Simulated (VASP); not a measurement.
Here is the system:

```xyz
2
Lattice="0.0000 3.1008 3.1008 3.1008 0.0000 3.1008 3.1008 3.1008 0.0000" Properties=species:S:1:pos:R:3 pbc="T T T"
Hg     0.0000     0.0000     0.0000
Se     1.5504     1.5504     1.5504
```

Method: PBE GGA, VASP's PBE PAW potentials (set 64) (plane waves; VASP). Run with 400 eV cut-off, 6×6×6 Γ-centred mesh, Gaussian smearing of 0.050 eV, potentials Hg Se.

**Question.** Give the stress tensor in GPa (positive for a compressed cell).

**Answer.** 
```
1.54  0.00  0.00
0.00  1.54  0.00
0.00  0.00  1.54
```
The pressure is its mean diagonal, 1.54 GPa.

The compound is HgSe in the zinc blende structure. The cell was not relaxed at this level.
